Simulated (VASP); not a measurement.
The cell holds one Fe (bcc) (211) slab, with vacuum along c, ions free to move until forces fall under 0.03 eV/Å, no reconstruction beyond this cell, dipole correction on.

Consider the following.

```
CELL_PARAMETERS angstrom
      2.45408     0.00000     0.00000
      0.00000     4.00750     0.00000
      0.00000     0.00000    24.06537
ATOMIC_POSITIONS crystal
  Fe 0.29075 0.75000 0.33180
  Fe 0.69232 0.25000 0.37632
  Fe 0.00492 0.75000 0.42707
  Fe 0.33592 0.25000 0.47555
  Fe 0.66408 0.75000 0.52445
  Fe 0.99508 0.25000 0.57293
  Fe 0.30768 0.75000 0.62368
  Fe 0.70925 0.25000 0.66820
```
Starting moments (μB, in the order of the record's atoms Fe Fe Fe Fe Fe Fe Fe Fe): 2.5 2.5 2.5 2.5 2.5 2.5 2.5 2.5.

Method: PBE GGA, VASP's PBE PAW potentials (set 64) (plane waves; VASP). Numerical set-up: 400 eV cut-off, 11×7×1 Γ-centred mesh, first-order Methfessel-Paxton smearing of 0.10 eV, potentials Fe.

Slab and bulk use different k-meshes, so the surface energy is good to a few per cent at best.

Problem. Predict its surface energy, work function, band gap (on the k-mesh), cell moment.

Solution. 
```yaml
surface_energy: 163 meV/Å²
work_function: 4.10 eV
band gap (on the k-mesh): none (metal, semimetal or under 0.01 eV)
cell_moment: 20.24 μB
```

The cell is a thin slab with vacuum, built from Fe (bcc): (211) face.
